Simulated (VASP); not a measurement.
Consider the following.

```
CELL_PARAMETERS angstrom
      5.01127     0.00000     0.00000
     -2.50564     4.33989     0.00000
      0.00000     0.00000    25.20176
ATOMIC_POSITIONS crystal
  Fe 0.33333 0.66667 0.33968
  Fe 0.66667 0.33333 0.41718
  Fe 0.00000 0.00000 0.50000
  Fe 0.33333 0.66667 0.58282
  Fe 0.66667 0.33333 0.66032
  Ni 0.83223 0.16777 0.33920
  Ni 0.83223 0.66446 0.33920
  Ni 0.33554 0.16777 0.33920
  Ni 0.16638 0.83362 0.41941
  Ni 0.16638 0.33276 0.41941
  Ni 0.66724 0.83362 0.41941
  Ni 0.50000 0.50000 0.50000
  Ni 0.50000 0.00000 0.50000
  Ni 0.00000 0.50000 0.50000
  Ni 0.83362 0.16638 0.58059
  Ni 0.83362 0.66724 0.58059
  Ni 0.33276 0.16638 0.58059
  Ni 0.16777 0.83223 0.66080
  Ni 0.16777 0.33554 0.66080
  Ni 0.66446 0.83223 0.66080
```
Starting moments (μB, in the order of the record's atoms Fe Fe Fe Fe Fe Ni Ni Ni Ni Ni Ni Ni Ni Ni Ni Ni Ni Ni Ni Ni): 3.0 3.0 3.0 3.0 3.0 0.7 0.7 0.7 0.7 0.7 0.7 0.7 0.7 0.7 0.7 0.7 0.7 0.7 0.7 0.7.

Level of theory: PBE GGA, VASP's PBE PAW potentials (set 64) (plane waves; VASP). Settings: PREC = Normal, LREAL = Auto, 400 eV cut-off, 7×7×1 Γ-centred mesh, first-order Methfessel-Paxton smearing of 0.10 eV, potentials Fe Ni.

Q: What does the run give for the cell moment, energy per atom (σ→0), band gap (on the k-mesh) with the smallest direct gap where there is one?

A: 
```
Property                                                     Value
------------------------  ----------------------------------------
band gap (on the k-mesh)  none (metal, semimetal or under 0.01 eV)
cell moment                                               24.61 μB
energy per atom (σ→0)                               -5.979 eV/atom
```

Q: Give the moment on each site (PAW-sphere projection).

A: 
```tsv
site	moment (μB)
Fe1	2.98
Fe2	2.91
Fe3	2.90
Fe4	2.91
Fe5	2.98
Ni6	0.66
Ni7	0.66
Ni8	0.66
Ni9	0.69
Ni10	0.69
Ni11	0.69
Ni12	0.68
Ni13	0.68
Ni14	0.68
Ni15	0.69
Ni16	0.69
Ni17	0.69
Ni18	0.66
Ni19	0.66
Ni20	0.66
```

The cell is a thin slab with vacuum, built from Ni3Fe (L1_2): (111) face.
